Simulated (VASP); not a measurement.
# BP in VASP: further runs, part 2 of 3

VASP 6.6.1. The steps go on from the part before.

### Step 4. Single point, HSE06 (epitaxial 111 strain -3.0%)

Input file POSCAR:

```
BP
1.0
    0.0539243386      2.2541905375      2.2541905375
    2.2541905375      0.0539243386      2.2541905375
    2.2541905375      2.2541905375      0.0539243386
B P
1 1
Direct
    0.0010681758      0.0010681758      0.0010681758
    0.2489318242      0.2489318242      0.2489318242
```

Input file INCAR.step1:

```
PREC = Accurate
ENCUT = 520
EDIFF = 1E-5
ISMEAR = 0
SIGMA = 0.01
LREAL = False
LASPH = True
NELM = 60
ALGO = Normal
ISIF = 2
LWAVE = True
LCHARG = False
NBANDS = 11
GGA = PE
```

Input file INCAR.step2:

```
PREC = Accurate
ENCUT = 520
EDIFF = 1E-6
ISMEAR = 0
SIGMA = 0.01
LREAL = False
LASPH = True
NELM = 60
ALGO = Normal
ISIF = 2
LWAVE = False
LCHARG = False
GGA = PE
LHFCALC = True
HFSCREEN = 0.2079
PRECFOCK = Normal
NBANDS = 11
ISTART = 1
```

Input file KPOINTS:

```
regular mesh
0
Gamma
  6 6 6
```

Potentials or basis: VASP PAW PBE potentials, release 64 (B, P).

Launch:

```console
> cat potpaw_PBE.64/B/POTCAR potpaw_PBE.64/P/POTCAR > POTCAR
> cp INCAR.step1 INCAR
> mpirun -np 1 vasp_std > vasp.out
> cp INCAR.step2 INCAR
> mpirun -np 1 vasp_std > vasp.out
```

OUTCAR:

```text
PREC = Accurate
   ENCUT = 520
   EDIFF = 1E-6
   ISMEAR = 0
   LREAL = False
   LASPH = True
   NELM = 60
   ISIF = 2
   GGA = PE
   LHFCALC = True
   HFSCREEN = 0.2079
   PRECFOCK = Normal
   ISTART = 1

 ion  position               nearest neighbor table
   1  0.001  0.001  0.001-   2 1.92   2 1.92   2 1.92   2 1.96
   2  0.249  0.249  0.249-   1 1.92   1 1.92   1 1.92   1 1.96

  LATTYP: Found a trigonal (rhomboedric) cell.
 ALAT       =     3.1883628703
 COS(alpha) =     0.5237719541

  Lattice vectors:

 A1 = (   0.0539243386,   2.2541905375,   2.2541905375)
 A2 = (   2.2541905375,   0.0539243386,   2.2541905375)
 A3 = (   2.2541905375,   2.2541905375,   0.0539243386)

Analysis of symmetry for initial positions (statically):
=====================================================================
 Subroutine PRICEL returns:
 Original cell was already a primitive cell.

 Routine SETGRP: Setting up the symmetry group for a
 trigonal (rhombohedral) supercell.

 Subroutine GETGRP returns: Found  6 space group operations
 (whereof  6 operations were pure point group operations)
 out of a pool of 12 trial point group operations.

The static configuration has the point symmetry C_3v.

Analysis of symmetry for dynamics (positions and initial velocities):
=====================================================================
 Subroutine PRICEL returns:
 Original cell was already a primitive cell.

 Routine SETGRP: Setting up the symmetry group for a
 trigonal (rhombohedral) supercell.

 Subroutine GETGRP returns: Found  6 space group operations
 (whereof  6 operations were pure point group operations)
 out of a pool of 12 trial point group operations.

The dynamic configuration has the point symmetry C_3v.

 Subroutine INISYM returns: Found  6 space group operations
 (whereof  6 operations are pure point group operations),
 and found     1 'primitive' translations

----------------------------------------------------------------------------------------

                                     Primitive cell

  volume of cell :      22.0869

  direct lattice vectors                    reciprocal lattice vectors
     0.053924339  2.254190537  2.254190537    -0.229931164  0.224559297  0.224559297
     2.254190537  0.053924339  2.254190537     0.224559297 -0.229931164  0.224559297
     2.254190537  2.254190537  0.053924339     0.224559297  0.224559297 -0.229931164

  length of vectors
     3.188362870  3.188362870  3.188362870     0.392074095  0.392074095  0.392074095

  position of ions in fractional coordinates (direct lattice)
     0.001068176  0.001068176  0.001068176
     0.248931824  0.248931824  0.248931824

  ion indices of the primitive-cell ions
   primitive index   ion index
                 1           1
                 2           2

----------------------------------------------------------------------------------------

 KPOINTS: regular mesh

Automatic generation of k-mesh.
 Grid dimensions read from file:
 generate k-points for:    6    6    6

 Generating k-lattice:

  Cartesian coordinates                     Fractional coordinates (reciprocal lattice)
[... 47 lines left out ...]
   ions per type =               1   1
   NGX,Y,Z   is equivalent  to a cutoff of  12.51, 12.51, 12.51 a.u.
   NGXF,Y,Z  is equivalent  to a cutoff of  25.03, 25.03, 25.03 a.u.
 SYSTEM =  unknown system
   PREC   = accura    normal or accurate (medium, high low for compatibility)
   ISTART =      1    job   : 0-new  1-cont  2-samecut
   ICHARG =      0    charge: 1-file 2-atom 10-const
   ISPIN  =      1    spin polarized calculation?
   LNONCOLLINEAR =      F non collinear calculations
   LSORBIT =      F    spin-orbit coupling
   LASPH  =      T    aspherical Exc in radial PAW
   ENCUT  =  520.0 eV  38.22 Ry    6.18 a.u.   5.93  5.93  5.93*2*pi/ulx,y,z
   NELM   =     60;   NELMIN=  2; NELMDL=  0     # of ELM steps
   EDIFF  = 0.1E-05   stopping-criterion for ELM
   LREAL  =      F    real-space projection
   EDIFFG = 0.1E-04   stopping-criterion for IOM
   NSW    =      0    number of steps for IOM
   IBRION =     -1    ionic relax: 0-MD 1-quasi-New 2-CG
   NFREE  =      0    steps in history (QN), initial steepest desc. (CG)
   ISIF   =      2    stress and relaxation
   ISYM   =      3    0-nonsym 1-usesym 2-fastsym
   POTIM  = 0.5000    time-step for ionic-motion
   TEBEG  =    0.0;   TEEND  =   0.0 temperature during run
   PSTRESS=    0.0 pullay stress
   NELECT =       8.0000    total number of electrons
   NUPDOWN=      -1.0000    fix difference up-down
   EMIN   =  10.00;   EMAX   =-10.00  energy-range for DOS
   EFERMI =   0.00;   METHOD = LEGACY
   ISMEAR =     0;   SIGMA  =   0.01  broadening in eV -4-tet -1-fermi 0-gaus
   EFERMI_NEDOS =   21; number of points for ismear=-14 and -15
   IALGO  =     38    algorithm
   IMIX   =      1    mixing-type and parameters
     AMIX     =   0.40;   BMIX     =  1.00
     AMIX_MAG =   1.60;   BMIX_MAG =  1.00
  volume/ion in A,a.u.               =      11.04        74.52
  Fermi-wavevector in a.u.,A,eV,Ry     =   1.166971  2.205255 18.528689  1.361820
  Thomas-Fermi vector in A             =   2.303477
   LORBIT       =      0    0 simple, 1 ext, 2 COOP (PROOUT), +10 PAW based schemes
   GGA     = PE    functional components
   LHFCALC =     T    Hartree Fock is set to
   PRECFOCK=normal    Normal, Fast or Accurate (Low or Medium for compatibility)
   ENCUT4O =  -1.0   cutoff for four orbital integrals eV
   NKREDX  =     1    reduce k-point grid by
   NKREDY  =     1    reduce k-point grid by
   NKREDZ  =     1    reduce k-point grid by
   AEXX    =    0.2500 exact exchange contribution
   HFSCREEN=    0.2079 screening length (either q_TF or 0.3 A-1)
   HFSCREENC=   0.2079 screening length for correlation (either q_TF or 0.3 A-1)
   ENCUTFOCK=  -1.0 apply spherical cutoff to Coloumb kernel
   IVDW    =     0    specifies the selected vdW correction
   LEPSILON=     F    determine dielectric tensor
   LRPA    =     F    only Hartree local field effects (RPA)
 non-spin polarized calculation
 Gauss-broadening in eV      SIGMA  =   0.01
  energy-cutoff  :      520.00
  volume of cell :       22.09
 maximum number of plane-waves:       604
  NGX = 18; NGY = 18; NGZ = 18

 number of electron       8.0000000 magnetization

 Free energy of the ion-electron system (eV)
  ---------------------------------------------------
  ext. energy  EPLUGINS =         0.00000000
  ---------------------------------------------------
  free energy    TOTEN  =       -14.77381870 eV

  energy without entropy =      -14.77381870  energy(sigma->0) =      -14.77381870

 E-fermi :   7.8697     XC(G=0):  -9.1943

 val. band max:        7.8173615490   @ k =   0.0000   0.0000   0.0000
 cond. band min:       9.4940514588   @ k =   0.5000   0.5000   0.0000
 fundamental gap:      1.6766899098
 Fermi energy:         7.8697307077

 k-point     1 :       0.0000    0.0000    0.0000
  band No.  band energies     occupation
      1      -9.9586      2.00000
      2       7.4179      2.00000
      3       7.8174      2.00000
      4       7.8174      2.00000
      5      11.6130      0.00000
      6      12.3449      0.00000
      7      12.3449      0.00000
      8      17.3574      0.00000
      9      20.7369      0.00000
     10      21.3297      0.00000
     11      21.3297      0.00000
[... 309 lines left out ...]
 k-point    24 :      -0.3333    0.5000    0.1667
  band No.  band energies     occupation
      1      -3.9911      2.00000
      2      -1.7701      2.00000
      3       1.5274      2.00000
      4       1.7694      2.00000
      5      12.2818      0.00000
      6      13.3095      0.00000
      7      18.3731      0.00000
      8      19.5004      0.00000
      9      22.6489      0.00000
     10      26.1474      0.00000
     11      26.5768      0.00000

 [... further k-points ...]

------------------------ aborting loop because EDIFF is reached ----------------------------------------

  FORCE on cell =-STRESS in cart. coord.  units (eV):
  Direction    XX          YY          ZZ          XY          YZ          ZX
  --------------------------------------------------------------------------------------
  -------------------------------------------------------------------------------------
  Total        1.1748641      1.1748641      1.1748641     -0.7204071     -0.7204071     -0.7204071
  in kB       85.2242953     85.2242953     85.2242953    -52.2581171    -52.2581171    -52.2581171
  external PRESSURE =      85.2242953 kB  Pullay stress =       0.0000000 kB

 VOLUME and BASIS-vectors are now :
 -----------------------------------------------------------------------------
  energy-cutoff  :      520.00
  volume of cell :       22.09
      direct lattice vectors                 reciprocal lattice vectors
     0.053924339  2.254190537  2.254190537    -0.229931164  0.224559297  0.224559297
     2.254190537  0.053924339  2.254190537     0.224559297 -0.229931164  0.224559297
     2.254190537  2.254190537  0.053924339     0.224559297  0.224559297 -0.229931164

 POSITION                                       TOTAL-FORCE (eV/Angst)
 -----------------------------------------------------------------------------------
      0.00487      0.00487      0.00487        -0.000288     -0.000288     -0.000288
      1.13570      1.13570      1.13570         0.000288      0.000288      0.000288
 -----------------------------------------------------------------------------------
    total drift:                                0.000005      0.000005      0.000005

  FREE ENERGIE OF THE ION-ELECTRON SYSTEM (eV)
  ---------------------------------------------------
  free  energy   TOTEN  =       -14.7738186973 eV

  energy  without entropy=      -14.7738186973  energy(sigma->0) =      -14.77381870
```

OSZICAR.step1:

```text
N       E                     dE             d eps       ncg     rms          rms(c)
DAV:   1     0.889510766081E+01    0.88951E+01   -0.38998E+03   704   0.655E+02
DAV:   2    -0.130726311998E+02   -0.21968E+02   -0.20707E+02   913   0.110E+02
DAV:   3    -0.136809379264E+02   -0.60831E+00   -0.60651E+00   894   0.160E+01
DAV:   4    -0.136833307053E+02   -0.23928E-02   -0.23926E-02   803   0.113E+00
DAV:   5    -0.136833415183E+02   -0.10813E-04   -0.10813E-04   863   0.766E-02    0.783E+00
DAV:   6    -0.129593858324E+02    0.72396E+00   -0.15626E+00   812   0.560E+00    0.419E+00
DAV:   7    -0.128482269912E+02    0.11116E+00   -0.29450E-01   874   0.272E+00    0.141E+00
DAV:   8    -0.128398048423E+02    0.84221E-02   -0.29587E-02   852   0.101E+00    0.216E-01
DAV:   9    -0.128401394038E+02   -0.33456E-03   -0.74790E-04   818   0.189E-01    0.141E-01
DAV:  10    -0.128403242658E+02   -0.18486E-03   -0.24398E-04   814   0.993E-02    0.284E-02
DAV:  11    -0.128403334695E+02   -0.92037E-05   -0.99780E-06   842   0.212E-02
   1 F= -.12840333E+02 E0= -.12840333E+02  d E =-.152201E-56
```

It took 5 min on 1 thread of Intel Xeon 6975P-C (Granite Rapids), shared host; peak memory 0.24 GiB.

What came out:

```
Free energy            : -14.7738 eV
Pressure               : 8.5 GPa
Band gap on the k mesh : 1.68 eV (least direct gap 3.80 eV)
```

Levels at points of the mesh, in eV from the valence-band top:
| k point | band 1 | band 2 | band 3 | band 4 | band 5 | band 6 | band 7 | band 8 | band 9 |
| --- | --- | --- | --- | --- | --- | --- | --- | --- | --- |
| (0.00, 0.00, 0.00) | -17.78 | -0.40 | 0.00 | 0.00 | 3.80 | 4.53 | 4.53 | 9.54 | 12.92 |
| (0.50, 0.00, 0.00) | -13.76 | -10.56 | -2.30 | -2.16 | 4.73 | 5.43 | 5.74 | 11.32 | 15.73 |
| (0.50, 0.50, 0.00) | -12.06 | -10.02 | -5.09 | -4.65 | 1.68 | 2.37 | 14.10 | 14.27 | 17.63 |
| (0.50, 0.50, 0.50) | -14.20 | -10.61 | -1.84 | -1.84 | 5.52 | 5.86 | 5.86 | 11.73 | 16.27 |

Caveat: the cell differs from its parent crystal (epitaxial 111 strain -3.0%); the cell stands under pressure; the PAW data sets were made with another functional, which shifts forces and pressure a little. A k mesh can miss the band edges.

[end of part 2 of 3]
